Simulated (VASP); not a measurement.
VASP runs on Re (space group P6_3/mmc) share one base input (PBE GGA, plane waves, VASP's PBE PAW potentials (set 64)) and change the settings named in each case.

File POSCAR:
```
Re
1.0
  2.7495150000   0.0000000000   0.0000000000
 -1.3747580000   2.3811500000   0.0000000000
  0.0000000000   0.0000000000   8.8843230000
Re
4
direct
  0.0000000000   0.0000000000   0.0000000000
  0.0000000000   0.0000000000   0.5000000000
  0.3333330000   0.6666670000   0.2500000000
  0.6666670000   0.3333330000   0.7500000000
```

**INCAR**
```
! general
SYSTEM   =  Re
PREC     =  Accurate
ENCUT    =  300   ! plane-wave cut-off (eV)
LREAL    =  .FALSE.   ! projection in real space or not
LASPH    =  .TRUE.

! electronic loop
EDIFF    =  1E-6   ! SCF stop (eV)
NELM     =  100
ALGO     =  Normal   ! blocked Davidson
LMAXMIX  =  6

! smearing
ISMEAR   =  0
SIGMA    =  0.272

! functional
GGA      =  PE   ! PBE

! ions
ISIF     =  2   ! forces and stress, cell fixed

! output
LWAVE    =  .FALSE.
LCHARG   =  .FALSE.
```

File KPOINTS:
```
Automatic mesh
0
Gamma
11 11 3
0 0 0
```

POTCAR, in this order: Re (PBE.64 set). Program: vasp_std.

```csv
change,E(σ→0) (eV/atom),pressure (GPa),−TS (eV)
base run,-12.3958,8.42,-0.1029
"EDIFF = 1E-09, ENCUT = 420, KPOINTS 15×15×5 Γ-centred mesh",-12.4117,10.46,-0.1068
"EDIFF = 1E-04, ENCUT = 210, KPOINTS 8×8×8 Γ-centred mesh",-12.3884,3.15,-0.0992
KPOINTS 4×4×4 Γ-centred mesh,-12.4093,7.93,-0.0893
"ENCUT = 210, ISMEAR = 1, KPOINTS 4×4×4 Γ-centred mesh",-12.4053,2.29,-0.0034
"ENCUT = 180, KPOINTS 3×3×3 Γ-centred mesh shifted by (0.5, 0.5, 0.5)",-12.0596,-69.93,-0.1095
```
 Energies of different potentials or functionals have different zeros.  Unless said otherwise, spin-orbit coupling is left out, though it shifts the bands of the heavy elements here. At 300 eV the pressure can carry a Pulay error.

Left out are runs that ran out of time, are held back, or changed the cell or the kind of run, fixed moments of cells without a moment, rows past the twelfth, gaps on odd meshes, pressures of charged cells and columns that move by less than the noise.

The structure comes from a computed database's Re entry. It is the double-hcp stacking (ABAC, four atoms per cell), not rhenium's ground state, which is plain hcp (AB, two atoms per cell) with the same space group. The cell was not relaxed at this level, its lattice was scaled by up to 2.5 %. VASP warned that the highest band is occupied, so more bands are needed.
